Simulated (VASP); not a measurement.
OSZICAR of a VASP run on BaO₂ (space group I4/mmm):

### OSZICAR
```
       N       E                     dE             d eps       ncg     rms          rms(c)
DAV:   1     0.130389759586E+03    0.13039E+03   -0.12191E+04  2250   0.140E+03
DAV:   2    -0.152399093569E+02   -0.14563E+03   -0.14324E+03  2917   0.273E+02
DAV:   3    -0.210756512523E+02   -0.58357E+01   -0.58235E+01  3165   0.625E+01
DAV:   4    -0.211624745559E+02   -0.86823E-01   -0.86810E-01  2825   0.675E+00
DAV:   5    -0.211651417923E+02   -0.26672E-02   -0.26672E-02  3255   0.799E-01    0.993E+00
DAV:   6    -0.196392254394E+02    0.15259E+01   -0.65293E+00  2663   0.174E+01    0.534E+00
DAV:   7    -0.195183514280E+02    0.12087E+00   -0.23785E-01  2624   0.439E+00    0.260E+00
DAV:   8    -0.194783357061E+02    0.40016E-01   -0.71993E-02  2915   0.257E+00    0.359E-01
DAV:   9    -0.194782073920E+02    0.12831E-03   -0.73832E-03  2670   0.655E-01    0.107E-01
DAV:  10    -0.194781547828E+02    0.52609E-04   -0.82190E-04  2985   0.217E-01    0.272E-02
DAV:  11    -0.194781703034E+02   -0.15521E-04   -0.74557E-05  2761   0.657E-02    0.103E-02
DAV:  12    -0.194781694329E+02    0.87056E-06   -0.13633E-05  2992   0.233E-02    0.237E-03
DAV:  13    -0.194781693977E+02    0.35144E-07   -0.79169E-07  2831   0.663E-03
   1 F= -.19478169E+02 E0= -.19478169E+02  d E =0.000000E+00
```

**Question.** Which electronic solver shows in the log?

**Answer.** It is blocked Davidson (ALGO = Normal, or the opening steps of other solvers). The INCAR had ALGO = Normal.

**Question.** Can the final energy be trusted as converged?

**Answer.** The calculation finished and met its thresholds. It stopped with EDIFF = 1E-7, NELM = 100 (LDA (Ceperley-Alder, Perdew-Zunger), plane waves, VASP's LDA PAW potentials (set 64)).

The structure comes from a computed database's BaO2 entry (I4/mmm); how it stands against other phases isn't given here. It was relaxed first, which changed the volume by -6 %.
